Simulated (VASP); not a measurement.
Level of theory: revPBE GGA, VASP's PBE PAW potentials (set 64) (plane waves; VASP 6.6.1).

Input for VASP

### POSCAR
```
NaBr
1.0
  0.0000000000   3.0157360000   3.0157360000
  3.0157360000   0.0000000000   3.0157360000
  3.0157360000   3.0157360000   0.0000000000
Na Br
1 1
Cartesian
  0.0000000000   0.0000000000   0.0000000000
  3.0157360000   3.0157360000   3.0157360000
```

### KPOINTS
```
Automatic mesh
0
Gamma
4 4 4
0 0 0
```

INCAR:
```
SYSTEM = NaBr
PREC = Accurate
ENCUT = 300
EDIFF = 1E-6
NELM = 100
ALGO = Normal
LREAL = .FALSE.
LASPH = .TRUE.
ISMEAR = -1
SIGMA = 0.2
GGA = RE
LMAXMIX = 4
LWAVE = .FALSE.
LCHARG = .FALSE.
ISIF = 3
IBRION = 2
NSW = 50
EDIFFG = -0.01
```

POTCAR, in this order: Na_pv Br (PBE.64 set). Program: vasp_std.

Question: What will the output report for the number of irreducible k-points (NKPTS), largest plane-wave count, number of space-group operations, FFT grid (NGX, NGY, NGZ)?

Answer: 
```
Quantity                                       Value
--------------------------------------  ------------
number of irreducible k-points (NKPTS)             8
largest plane-wave count                         656
number of space-group operations                  48
FFT grid (NGX, NGY, NGZ)                24 × 24 × 24
```

The structure comes from a computed database's NaBr entry; how it stands against other phases isn't given here. This run relaxes it. Symmetry was kept, so distortions that lower it aren't found. The run is one of a series of settings (EDIFFG = -0.01, IBRION = 2, ISIF = 3, NSW = 50, SIGMA = 0.2, KPOINTS 4×4×4 Γ-centred mesh against the base run), some of them coarse on purpose.
